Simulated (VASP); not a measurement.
Here is the system:

```
CELL_PARAMETERS angstrom
      0.00000     1.75634     1.75634
      1.75634     0.00000     1.75634
      1.75634     1.75634     0.00000
ATOMIC_POSITIONS crystal
  Ni 0.00000 0.00000 0.00000
```
Starting moments (μB, in the order of the record's atoms Ni): 0.6.

These are PBE GGA, VASP's PBE PAW potentials (set 64) (plane waves; VASP 6.6.1) values and carry that method's errors. Numerical set-up: 480 eV cut-off, 22×22×22 Γ-centred mesh, first-order Methfessel-Paxton smearing of 0.10 eV, potentials Ni.

Each row applies one change to this cell, which was relaxed at other settings and keeps the small stress of the first row; at a fixed cut-off the stress holds a Pulay part, so it need not integrate to ΔE exactly. Stress is in GPa, positive when the cell is compressed.

```csv
change,ΔE (meV/atom),σxx,σyy,σzz,"largest shear component, with its sign (GPa)",largest force (eV/Å),moment (μB)
none,0.0,0.93,0.93,0.93,0.00,0.000,0.65
uniaxial strain of +0.5 % along z,-0.1,0.15,0.15,-0.48,0.00,0.000,0.65
uniaxial strain of -0.5 % along z,0.6,1.75,1.75,2.38,0.00,0.000,0.65
uniaxial strain of +1.0 % along z,0.3,-0.60,-0.60,-1.87,0.00,0.000,0.65
uniaxial strain of -1.0 % along z,1.6,2.60,2.60,3.85,0.00,0.000,0.64
uniaxial strain of +1.5 % along z,1.2,-1.32,-1.32,-3.22,0.00,0.000,0.65
uniaxial strain of -1.5 % along z,3.2,3.49,3.49,5.35,0.00,0.000,0.64
uniaxial strain of +2.0 % along z,2.5,-2.01,-2.01,-4.53,0.00,0.000,0.65
uniaxial strain of -2.0 % along z,5.3,4.41,4.41,6.88,0.00,0.000,0.64
uniaxial strain of +2.5 % along z,4.2,-2.69,-2.69,-5.79,0.00,0.000,0.65
uniaxial strain of -2.5 % along z,7.9,5.37,5.37,8.43,0.00,0.000,0.64
uniaxial strain of +3.0 % along z,6.4,-3.34,-3.34,-7.00,0.00,0.000,0.65
uniaxial strain of -3.0 % along z,11.0,6.37,6.37,10.03,0.00,0.000,0.64
```

Failed runs are left out, and for metals the shear rows, which the mesh's noise covers.

The compound is Ni in the fcc structure. The spin order is the one that the start imposed; others were not tried in this run.
